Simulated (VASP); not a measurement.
Calculation: PBE GGA + U (Dudarev), VASP's PBE PAW potentials (set 64) (plane waves; VASP 6.6.1).

A VASP calculation is set up with these files.

**KPOINTS**
```
kpoints
0
G
  10 10 10
0 0 0
```

File POSCAR:
```
Lu(CoGe)2
1
   -1.9406900000     1.9406900000     4.9740850000
    1.9406900000    -1.9406900000     4.9740850000
    1.9406900000     1.9406900000    -4.9740850000
Lu Co Ge
1 2 2
Direct
  0.0000000000   0.0000000000   0.0000000000
  0.7500000000   0.2500000000   0.5000000000
  0.2500000000   0.7500000000   0.5000000000
  0.3739400000   0.3739400000   0.0000000000
  0.6260600000   0.6260600000   0.0000000000
```

INCAR:
```
# general
SYSTEM    = Lu(CoGe)2
PREC      = Accurate
ENCUT     = 400
LREAL     = .False.
LASPH     = .True.

# electronic loop
EDIFF     = 1E-6
NELM      = 100
ALGO      = Normal
LMAXMIX   = 6

# smearing
ISMEAR    = 1
SIGMA     = 0.1

# functional
GGA       = PE

# DFT+U
LDAU      = .True.
LDAUTYPE  = 2
LDAUL     = -1 2 -1
LDAUU     = 0 5.0 0
LDAUJ     = 0 0 0
LDAUPRINT = 1

# ions
ISIF      = 2

# output
LWAVE     = .False.
LCHARG    = .False.
LORBIT    = 10
```

POTCAR, in this order: Lu_3 Co Ge_d (PBE.64 set). Program: vasp_std.

Output

**OSZICAR**
```
       N       E                     dE             d eps       ncg     rms          rms(c)
DAV:   1     0.415735826559E+03    0.41574E+03   -0.22089E+04  9676   0.321E+03
DAV:   2     0.375470465839E+02   -0.37819E+03   -0.37029E+03 10040   0.873E+02
DAV:   3    -0.203553544448E+02   -0.57902E+02   -0.56922E+02 10118   0.231E+02
DAV:   4    -0.227041202017E+02   -0.23488E+01   -0.23181E+01  9996   0.569E+01
DAV:   5    -0.227948417833E+02   -0.90722E-01   -0.90567E-01 10576   0.844E+00    0.258E+01
DAV:   6    -0.247162330390E+02   -0.19214E+01   -0.26216E+01  9960   0.540E+01    0.174E+01
DAV:   7    -0.219965519881E+02    0.27197E+01   -0.28471E+01  9848   0.558E+01    0.138E+01
DAV:   8    -0.217185346381E+02    0.27802E+00   -0.21704E+00 11546   0.142E+01    0.492E+00
DAV:   9    -0.216756918247E+02    0.42843E-01   -0.45580E-01 10336   0.727E+00    0.149E+00
DAV:  10    -0.217003319240E+02   -0.24640E-01   -0.12214E-01 11040   0.266E+00    0.409E-01
DAV:  11    -0.217046047517E+02   -0.42728E-02   -0.15230E-02  9688   0.111E+00    0.326E-01
DAV:  12    -0.217097302092E+02   -0.51255E-02   -0.13032E-02 10942   0.963E-01    0.771E-02
DAV:  13    -0.217103491576E+02   -0.61895E-03   -0.36136E-03  8864   0.426E-01    0.641E-02
DAV:  14    -0.217104883401E+02   -0.13918E-03   -0.77576E-04 10790   0.163E-01    0.439E-02
DAV:  15    -0.217104968098E+02   -0.84697E-05   -0.10040E-04  8398   0.976E-02    0.793E-03
DAV:  16    -0.217104977949E+02   -0.98512E-06   -0.96720E-06  8640   0.263E-02
   1 F= -.21710498E+02 E0= -.21710444E+02  d E =-.162137E-03
```

File OUTCAR:
```
------------------------ aborting loop because EDIFF is reached ----------------------------------------
  FORCE on cell =-STRESS in cart. coord.  units (eV):
  Direction    XX          YY          ZZ          XY          YZ          ZX
  --------------------------------------------------------------------------------------
  Total        0.3490111      0.3490111     -0.2047166      0.0000000      0.0000000      0.0000000
  in kB        7.4621561      7.4621561     -4.3770150      0.0000000      0.0000000      0.0000000
  external PRESSURE =       3.5157657 kB  Pullay stress =       0.0000000 kB
  volume of cell :       74.94
      direct lattice vectors                 reciprocal lattice vectors
    -1.940690000  1.940690000  4.974085000     0.000000000  0.257640324  0.100521000
     1.940690000 -1.940690000  4.974085000     0.257640324  0.000000000  0.100521000
     1.940690000  1.940690000 -4.974085000     0.257640324  0.257640324  0.000000000
 POSITION                                       TOTAL-FORCE (eV/Angst)
 -----------------------------------------------------------------------------------
      0.00000      0.00000      0.00000         0.000000      0.000000      0.000000
      0.00000      1.94069      2.48704         0.000000      0.000000     -0.000000
      1.94069      0.00000      2.48704         0.000000      0.000000      0.000000
      0.00000      0.00000      3.72002         0.000000      0.000000     -0.358872
      0.00000      0.00000      6.22815        -0.000000     -0.000000      0.358872
 -----------------------------------------------------------------------------------
    total drift:                                0.000000      0.000000     -0.000000
  FREE ENERGIE OF THE ION-ELECTRON SYSTEM (eV)
  ---------------------------------------------------
  free  energy   TOTEN  =       -21.7104977949 eV

  energy  without entropy=      -21.7103356580  energy(sigma->0) =      -21.71044375

 total charge

# of ion       s       p       d       tot
------------------------------------------
    1        0.333   6.549   0.995   7.878
    2        0.421   0.521   7.641   8.583
    3        0.421   0.521   7.641   8.583
    4        1.123   1.359  10.106  12.589
    5        1.123   1.359  10.106  12.589
--------------------------------------------------
tot          3.422  10.309  36.491  50.222
```
(Selected blocks of OUTCAR.)

The structure comes from a computed database's Co2LuGe2 entry (I4/mmm); how it stands against other phases isn't given here. The cell was not relaxed at this level. The run is one of a series of settings (LDAU = .TRUE., LDAUJ = 0 0 0, LDAUL = -1 2 -1, LDAUTYPE = 2, LDAUU = 0 5.0 0 against the base run), some of them coarse on purpose. The run is not spin-polarised, so no magnetic state was tried. The electron count is odd and the run is not spin-polarised, which forces a metal.
